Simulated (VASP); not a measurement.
Output of a VASP run:

OUTCAR:
```
 ion  position               nearest neighbor table
   1  0.000  0.000  0.000-   2 2.08   2 2.08   2 2.08   2 2.08   2 2.08   2 2.08
   2  0.500  0.500  0.500-   1 2.08   1 2.08   1 2.08   1 2.08   1 2.08   1 2.08
  LATTYP: Found a face centered cubic cell.
 ALAT       =     4.1657458492
 Subroutine PRICEL returns:
 Original cell was already a primitive cell.
 Subroutine GETGRP returns: Found 48 space group operations
The static configuration has the point symmetry O_h .
The dynamic configuration has the point symmetry O_h .
 Subroutine INISYM returns: Found 48 space group operations
 Subroutine IBZKPT returns following result:
 Found    120 irreducible k-points:

 Following reciprocal coordinates:
            Coordinates               Weight
  0.000000  0.000000  0.000000      1.000000
  0.066667  0.000000  0.000000      8.000000
  0.133333  0.000000  0.000000      8.000000
  0.200000  0.000000  0.000000      8.000000
  0.266667  0.000000  0.000000      8.000000
  0.333333  0.000000  0.000000      8.000000
  0.400000  0.000000  0.000000      8.000000
  0.466667  0.000000  0.000000      8.000000
  0.066667  0.066667  0.000000      6.000000
  0.133333  0.066667  0.000000     24.000000
  0.200000  0.066667  0.000000     24.000000
  0.266667  0.066667  0.000000     24.000000
  0.333333  0.066667  0.000000     24.000000
  0.400000  0.066667  0.000000     24.000000
  0.466667  0.066667  0.000000     24.000000
 -0.466667  0.066667  0.000000     24.000000
 -0.400000  0.066667  0.000000     24.000000
 -0.333333  0.066667  0.000000     24.000000
 -0.266667  0.066667  0.000000     24.000000
 -0.200000  0.066667  0.000000     24.000000
 -0.133333  0.066667  0.000000     24.000000
 -0.066667  0.066667  0.000000     12.000000
  0.133333  0.133333  0.000000      6.000000
  0.200000  0.133333  0.000000     24.000000
  0.266667  0.133333  0.000000     24.000000
  0.333333  0.133333  0.000000     24.000000
  0.400000  0.133333  0.000000     24.000000
  0.466667  0.133333  0.000000     24.000000
 -0.466667  0.133333  0.000000     24.000000
 -0.400000  0.133333  0.000000     24.000000
 -0.333333  0.133333  0.000000     24.000000
 -0.266667  0.133333  0.000000     24.000000
 -0.200000  0.133333  0.000000     24.000000
 -0.133333  0.133333  0.000000     12.000000
  0.200000  0.200000  0.000000      6.000000
  0.266667  0.200000  0.000000     24.000000
  0.333333  0.200000  0.000000     24.000000
  0.400000  0.200000  0.000000     24.000000
  0.466667  0.200000  0.000000     24.000000
 -0.466667  0.200000  0.000000     24.000000
   k-points           NKPTS =    120   k-points in BZ     NKDIM =    120   number of bands    NBANDS=     13
   number of dos      NEDOS =    301   number of ions     NIONS =      2
   total plane-waves  NPLWV =  13824
   dimension x,y,z NGX =    24 NGY =   24 NGZ =   24
   dimension x,y,z NGXF=    48 NGYF=   48 NGZF=   48
   ions per type =               1   1
   PREC   = accura    normal or accurate (medium, high low for compatibility)
   ISTART =      0    job   : 0-new  1-cont  2-samecut
   ICHARG =      2    charge: 1-file 2-atom 10-const
   ISPIN  =      1    spin polarized calculation?
   LNONCOLLINEAR =      F non collinear calculations
   LSORBIT =      F    spin-orbit coupling
   INIWAV =      1    electr: 0-lowe 1-rand  2-diag
   ENCUT  =  520.0 eV  38.22 Ry    6.18 a.u.   5.48  5.48  5.48*2*pi/ulx,y,z
   NELM   =    100;   NELMIN=  2; NELMDL= -5     # of ELM steps
   EDIFF  = 0.1E-06   stopping-criterion for ELM
   LREAL  =      F    real-space projection
   NLSPLINE    = F    spline interpolate recip. space projectors
   LMAXMIX     =    4 max onsite mixed and CHGCAR
   VOSKOWN=      0    Vosko Wilk Nusair interpolation
   EDIFFG = 0.1E-05   stopping-criterion for IOM
   NSW    =      0    number of steps for IOM
   NBLOCK =      1;   KBLOCK =      1    inner block; outer block
   IBRION =     -1    ionic relax: 0-MD 1-quasi-New 2-CG
...
```

### OSZICAR
```
       N       E                     dE             d eps       ncg     rms          rms(c)
DAV:   1     0.153072341474E+03    0.15307E+03   -0.10148E+04  3120   0.157E+03
DAV:   2    -0.129821238152E+02   -0.16605E+03   -0.16132E+03  3395   0.424E+02
DAV:   3    -0.206117262889E+02   -0.76296E+01   -0.75288E+01  3380   0.938E+01
DAV:   4    -0.207244798628E+02   -0.11275E+00   -0.11260E+00  3583   0.109E+01
DAV:   5    -0.207258773437E+02   -0.13975E-02   -0.13971E-02  3491   0.111E+00    0.286E+01
DAV:   6    -0.167587140421E+02    0.39672E+01   -0.33190E+01  3935   0.726E+01    0.103E+01
DAV:   7    -0.156461728966E+02    0.11125E+01   -0.92986E+00  3652   0.377E+01    0.915E+00
DAV:   8    -0.155077715665E+02    0.13840E+00   -0.96937E-01  3323   0.147E+01    0.147E+00
DAV:   9    -0.154804916214E+02    0.27280E-01   -0.73072E-02  3460   0.406E+00    0.379E-01
DAV:  10    -0.154794292898E+02    0.10623E-02   -0.65113E-03  3260   0.104E+00    0.349E-01
DAV:  11    -0.154790692294E+02    0.36006E-03   -0.20196E-03  3175   0.614E-01    0.120E-01
DAV:  12    -0.154790750316E+02   -0.58022E-05   -0.43430E-04  3145   0.310E-01    0.806E-02
DAV:  13    -0.154790494862E+02    0.25545E-04   -0.80328E-05  3130   0.135E-01    0.778E-03
DAV:  14    -0.154790495580E+02   -0.71828E-07   -0.18754E-06  3337   0.151E-02    0.271E-03
DAV:  15    -0.154790495442E+02    0.13760E-07   -0.21801E-07  2192   0.711E-03
   1 F= -.15479050E+02 E0= -.15478613E+02  d E =-.130942E-02
```

File OUTCAR:
```
------------------------ aborting loop because EDIFF is reached ----------------------------------------
  FORCE on cell =-STRESS in cart. coord.  units (eV):
  Direction    XX          YY          ZZ          XY          YZ          ZX
  --------------------------------------------------------------------------------------
  Total       -1.9562568     -1.9562568     -1.9562568     -0.0000000      0.0000000      0.0000000
  in kB     -173.4275667   -173.4275667   -173.4275667     -0.0000000      0.0000000      0.0000000
  external PRESSURE =    -173.4275667 kB  Pullay stress =       0.0000000 kB
  volume of cell :       18.07
      direct lattice vectors                 reciprocal lattice vectors
     0.000000000  2.082872925  2.082872925    -0.240053051  0.240053051  0.240053051
     2.082872925  0.000000000  2.082872925     0.240053051 -0.240053051  0.240053051
     2.082872925  2.082872925  0.000000000     0.240053051  0.240053051 -0.240053051
  FREE ENERGIE OF THE ION-ELECTRON SYSTEM (eV)
  ---------------------------------------------------
  free  energy   TOTEN  =       -15.4790495442 eV

  energy  without entropy=      -15.4777401218  energy(sigma->0) =      -15.47861307
```
(Selected blocks of OUTCAR.)

**POSCAR**
```
VN
1
    0.0000000000     2.0828729246     2.0828729246
    2.0828729246     0.0000000000     2.0828729246
    2.0828729246     2.0828729246     0.0000000000
V N
1 1
Direct
  0.0000000000   0.0000000000   0.0000000000
  0.5000000000   0.5000000000   0.5000000000
```

**Question.** Write an INCAR and KPOINTS that could have produced this output.

**Answer.** This is not unique; one that fits is the input of the run itself, vdW-DF-cx, plane waves, VASP's PBE PAW potentials (set 64).

INCAR:
```
SYSTEM = VN
PREC = Accurate; ENCUT = 520; LREAL = .FALSE.
LASPH = .TRUE.
EDIFF = 1E-7; NELM = 100; ALGO = Normal
LMAXMIX = 4
ISMEAR = 1; SIGMA = 0.1
GGA = CX; LUSE_VDW = .TRUE.; AGGAC = 0.0
ISIF = 2
LWAVE = .FALSE.; LCHARG = .FALSE.
```

**KPOINTS**
```
Automatic mesh
0
Gamma
15 15 15
0 0 0
```

POTCAR, in this order: V_sv N (PBE.64 set). Program: vasp_std.

The compound is VN in the rock salt structure, which distorts at low temperature. This cell is one point of a volume scan, at 1.06 of the reference volume. The run is not spin-polarised, so no magnetic state was tried. VASP warned that the highest band is occupied, so more bands are needed.
